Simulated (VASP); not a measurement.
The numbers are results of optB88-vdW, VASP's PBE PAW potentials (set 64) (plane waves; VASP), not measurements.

The input files of a VASP run:

File KPOINTS:
```
Regular mesh
0
gamma
7 7 7
0 0 0
```

### INCAR
```
LREAL = F   # projection in real space or not
ALGO = Normal   # blocked Davidson
PARAM2 = 0.22
GGA = BO
LUSE_VDW = T
LMAXMIX = 4
LWAVE = F
LASPH = T   # aspherical one-centre terms
PREC = Accurate
SYSTEM = TlCl
SIGMA = 0.05
ISIF = 2
NELM = 100
AGGAC = 0.0
PARAM1 = 0.1833333333
EDIFF = 1E-7   # SCF stop (eV)
ISMEAR = 0   # Gaussian
LCHARG = F
ENCUT = 520   # plane-wave cut-off (eV)
```

**POSCAR**
```
TlCl
1
    3.8741449736     0.0000000000     0.0000000000
    0.0000000000     3.8741449736     0.0000000000
    0.0000000000     0.0000000000     3.8741449736
Tl Cl
1 1
Direct
  0.0000000000   0.0000000000   0.0000000000
  0.5000000000   0.5000000000   0.5000000000
```

POTCAR, in this order: Tl_d Cl (PBE.64 set). Program: vasp_std.

What VASP printed:

### OUTCAR
```
 ion  position               nearest neighbor table
   1  0.000  0.000  0.000-   2 3.36   2 3.36   2 3.36   2 3.36   2 3.36   2 3.36   2 3.36   2 3.36
  LATTYP: Found a simple cubic cell.
 ALAT       =     3.8741449736
 Subroutine PRICEL returns:
 Original cell was already a primitive cell.
 Subroutine GETGRP returns: Found 48 space group operations
The static configuration has the point symmetry O_h .
The dynamic configuration has the point symmetry O_h .
 Subroutine INISYM returns: Found 48 space group operations
 Subroutine IBZKPT returns following result:
 Found     20 irreducible k-points:

 Following reciprocal coordinates:
            Coordinates               Weight
  0.000000  0.000000  0.000000      1.000000
  0.142857  0.000000  0.000000      6.000000
  0.285714  0.000000  0.000000      6.000000
  0.428571  0.000000  0.000000      6.000000
  0.142857  0.142857  0.000000     12.000000
  0.285714  0.142857  0.000000     24.000000
  0.428571  0.142857  0.000000     24.000000
  0.285714  0.285714  0.000000     12.000000
  0.428571  0.285714  0.000000     24.000000
  0.428571  0.428571  0.000000     12.000000
  0.142857  0.142857  0.142857      8.000000
  0.285714  0.142857  0.142857     24.000000
  0.428571  0.142857  0.142857     24.000000
  0.285714  0.285714  0.142857     24.000000
  0.428571  0.285714  0.142857     48.000000
  0.428571  0.428571  0.142857     24.000000
  0.285714  0.285714  0.285714      8.000000
  0.428571  0.285714  0.285714     24.000000
  0.428571  0.428571  0.285714     24.000000
  0.428571  0.428571  0.428571      8.000000
   k-points           NKPTS =     20   k-points in BZ     NKDIM =     20   number of bands    NBANDS=     14
   number of dos      NEDOS =    301   number of ions     NIONS =      2
   total plane-waves  NPLWV =  27000
   dimension x,y,z NGX =    30 NGY =   30 NGZ =   30
   dimension x,y,z NGXF=    60 NGYF=   60 NGZF=   60
   ions per type =               1   1
   PREC   = accura    normal or accurate (medium, high low for compatibility)
   ISTART =      0    job   : 0-new  1-cont  2-samecut
   ICHARG =      2    charge: 1-file 2-atom 10-const
   ISPIN  =      1    spin polarized calculation?
   LNONCOLLINEAR =      F non collinear calculations
   LSORBIT =      F    spin-orbit coupling
   INIWAV =      1    electr: 0-lowe 1-rand  2-diag
   ENCUT  =  520.0 eV  38.22 Ry    6.18 a.u.   7.20  7.20  7.20*2*pi/ulx,y,z
   NELM   =    100;   NELMIN=  2; NELMDL= -5     # of ELM steps
   EDIFF  = 0.1E-06   stopping-criterion for ELM
   LREAL  =      F    real-space projection
   NLSPLINE    = F    spline interpolate recip. space projectors
   LMAXMIX     =    4 max onsite mixed and CHGCAR
   VOSKOWN=      0    Vosko Wilk Nusair interpolation
   EDIFFG = 0.1E-05   stopping-criterion for IOM
   NSW    =      0    number of steps for IOM
   NBLOCK =      1;   KBLOCK =      1    inner block; outer block
   IBRION =     -1    ionic relax: 0-MD 1-quasi-New 2-CG
   NFREE  =      0    steps in history (QN), initial steepest desc. (CG)
   ISIF   =      2    stress and relaxation
   ISYM   =      2    0-nonsym 1-usesym 2-fastsym
   TEIN   =    0.0    initial temperature
   TEBEG  =    0.0;   TEEND  =   0.0 temperature during run
   SMASS  =  -3.00    Nose mass-parameter (am)
   PSTRESS=    0.0 pullay stress
   NELECT =      20.0000    total number of electrons
   EFERMI =   0.00;   METHOD = LEGACY
   ISMEAR =     0;   SIGMA  =   0.05  broadening in eV -4-tet -1-fermi 0-gaus
   IALGO  =     38    algorithm
   LDIAG  =      T    sub-space diagonalisation (order eigenvalues)
   IMIX   =      4    mixing-type and parameters
     AMIX     =   0.40;   BMIX     =  1.00
     AMIX_MAG =   1.60;   BMIX_MAG =  1.00
     AMIN     =   0.10
...
```

### OSZICAR
```
       N       E                     dE             d eps       ncg     rms          rms(c)
DAV:   1     0.108655096897E+03    0.10866E+03   -0.10030E+04   560   0.125E+03
DAV:   2     0.270326426137E+01   -0.10595E+03   -0.10275E+03   698   0.260E+02
DAV:   3    -0.181641105762E+01   -0.45197E+01   -0.45099E+01   620   0.488E+01
DAV:   4    -0.185013084602E+01   -0.33720E-01   -0.33717E-01   680   0.507E+00
DAV:   5    -0.185058260171E+01   -0.45176E-03   -0.45175E-03   644   0.566E-01    0.298E+00
DAV:   6    -0.142112394307E+01    0.42946E+00   -0.88997E-01   650   0.548E+00    0.186E+00
DAV:   7    -0.139453228510E+01    0.26592E-01   -0.17157E-01   584   0.217E+00    0.119E+00
DAV:   8    -0.139410697359E+01    0.42531E-03   -0.25988E-02   608   0.127E+00    0.201E-01
DAV:   9    -0.139358282853E+01    0.52415E-03   -0.25233E-03   674   0.285E-01    0.108E-01
DAV:  10    -0.139382549929E+01   -0.24267E-03   -0.67139E-04   608   0.168E-01    0.330E-02
DAV:  11    -0.139382450335E+01    0.99594E-06   -0.24814E-05   650   0.411E-02    0.931E-03
DAV:  12    -0.139382509764E+01   -0.59429E-06   -0.29066E-06   650   0.135E-02    0.323E-03
DAV:  13    -0.139382548035E+01   -0.38271E-06   -0.68636E-07   578   0.655E-03    0.133E-03
DAV:  14    -0.139382543240E+01    0.47952E-07   -0.12416E-07   414   0.216E-03
   1 F= -.13938254E+01 E0= -.13938254E+01  d E =-.512804E-11
```

### OUTCAR
```
------------------------ aborting loop because EDIFF is reached ----------------------------------------
  FORCE on cell =-STRESS in cart. coord.  units (eV):
  Direction    XX          YY          ZZ          XY          YZ          ZX
  --------------------------------------------------------------------------------------
  Total       -0.2995539     -0.2995539     -0.2995539      0.0000000      0.0000000      0.0000000
  in kB       -8.2538758     -8.2538758     -8.2538758      0.0000000      0.0000000      0.0000000
  external PRESSURE =      -8.2538758 kB  Pullay stress =       0.0000000 kB
  volume of cell :       58.15
      direct lattice vectors                 reciprocal lattice vectors
     3.874144974  0.000000000  0.000000000     0.258121471  0.000000000  0.000000000
     0.000000000  3.874144974  0.000000000     0.000000000  0.258121471  0.000000000
     0.000000000  0.000000000  3.874144974     0.000000000  0.000000000  0.258121471
  FREE ENERGIE OF THE ION-ELECTRON SYSTEM (eV)
  ---------------------------------------------------
  free  energy   TOTEN  =        -1.3938254324 eV

  energy  without entropy=       -1.3938254324  energy(sigma->0) =       -1.39382543
```
(Selected blocks of OUTCAR.)

The compound is TlCl in the CsCl type structure. This cell is one point of a volume scan, at 1.03 of the reference volume.
